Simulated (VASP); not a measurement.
PbO (litharge) relaxed at rising pressure, in one space group throughout; other phases were not tried. The pressures are those reached. Level of theory: LDA (Ceperley-Alder, Perdew-Zunger), VASP's LDA PAW potentials (set 64) (plane waves; VASP).

```tsv
P (GPa)	V (Å³/atom)	k-mesh
0.01	18.990	6×6×5
5.02	16.825	6×6×5
10.08	15.699	6×6×6
20.17	14.307	6×6×6
29.99	13.445	8×8×9
```

A change of mesh leaves a small step in the series.

Problem. Fit an equation of state and predict the volume at 44.96 GPa.

Solution. Least squares on the third-order Birch-Murnaghan form, P = (3B0/2)(y⁷ − y⁵)[1 + (3/4)(B′ − 4)(y² − 1)] with y = (V0/V)^(1/3), gives V0 = 18.985 Å³/atom, B0 = 28 GPa and B′ = 6.9, and so 12.538 Å³/atom. The run gave 12.540 Å³/atom, +0.0 % from the fit.

Pressures at which the relaxation failed are left out.

The compound is PbO in the litharge structure.
